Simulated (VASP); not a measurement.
Ga4AsSb3 (ordered alloy cell): computed properties

Method: PBEsol GGA, VASP's PBE PAW potentials (set 64) (plane waves; VASP).

- space group: P-43m (215)
- cell: a = b = c = 5.998 Å, α = β = γ = 90.00°
- volume per atom: 26.98 Å³/atom
- band gap (over mesh and band path): none (metal, semimetal or under 0.01 eV)
- density: 5.53 g/cm³

```xyz
8
Lattice="5.9982 0.0000 0.0000 0.0000 5.9982 0.0000 0.0000 0.0000 5.9982" Properties=species:S:1:pos:R:3 pbc="T T T"
Ga     0.0539     5.9443     5.9443
Ga     2.9452     3.0530     5.9443
Ga     2.9452     5.9443     3.0530
Ga     0.0539     3.0530     3.0530
Sb     1.4996     1.4996     1.4996
Sb     4.4987     4.4987     1.4996
Sb     4.4987     1.4996     4.4987
As     1.4996     4.4987     4.4987
```

Unless said otherwise, spin-orbit coupling is left out, though it shifts the bands of the heavy elements here.

The structure was generated: Ga4AsSb3 was put into an ordered model structure (P-43m), which need not be its known phase. It was relaxed first. Symmetry was kept, so distortions that lower it aren't found.
